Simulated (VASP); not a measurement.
OSZICAR of a VASP run on Zn₃₆O₃₅P:

OSZICAR:
```
       N       E                     dE             d eps       ncg     rms          rms(c)
DAV:   1    -0.403641661583E+03   -0.40364E+03   -0.23462E+01  1917   0.432E+01    0.105E+01
DAV:   2    -0.403460327465E+03    0.18133E+00   -0.11872E+01  1902   0.144E+01    0.366E+00
DAV:   3    -0.403494135429E+03   -0.33808E-01   -0.10049E+00  1986   0.425E+00    0.209E+00
DAV:   4    -0.403499495442E+03   -0.53600E-02   -0.15676E-01  1752   0.985E-01    0.115E+00
DAV:   5    -0.403495007494E+03    0.44879E-02   -0.90923E-03  1968   0.400E-01    0.673E-01
DAV:   6    -0.403493052167E+03    0.19553E-02   -0.15434E-03  2076   0.220E-01    0.404E-01
DAV:   7    -0.403492548063E+03    0.50410E-03   -0.12203E-03  1851   0.920E-02    0.247E-01
DAV:   8    -0.403492389376E+03    0.15869E-03   -0.22839E-04  1725   0.556E-02    0.146E-01
DAV:   9    -0.403492328935E+03    0.60441E-04   -0.56936E-05  1725   0.370E-02    0.862E-02
DAV:  10    -0.403492306962E+03    0.21973E-04   -0.28366E-05  1338   0.194E-02    0.515E-02
DAV:  11    -0.403492298722E+03    0.82403E-05   -0.14349E-05  1041   0.120E-02
   1 F= -.40349230E+03 E0= -.40349230E+03  d E =-.199113E-11  mag=     1.0000
```

Task: Which electronic solver shows in the log?

Result: It is blocked Davidson (ALGO = Normal, or the opening steps of other solvers). The INCAR had ALGO = Normal.

Task: How was spin treated?

Result: Collinear spin (ISPIN = 2): the summary line carries one mag value, 1.00 μB in the cell.

Task: Can the final energy be trusted as converged?

Result: The run converged. It stopped with EDIFF = 1E-5, NELM = 50 (HSE06 screened hybrid, plane waves, VASP's PBE PAW potentials (set 64)).  The supercell is sampled at Γ alone, which is coarse: total energies, pressure and levels can be off, energies of defects by several tenths of an eV.

The cell is a supercell with a defect, built from ZnO (wurtzite): P_O. The cell's shape comes from a PBE relaxation. The total moment is imposed (NUPDOWN), so this need not be the lowest spin state.
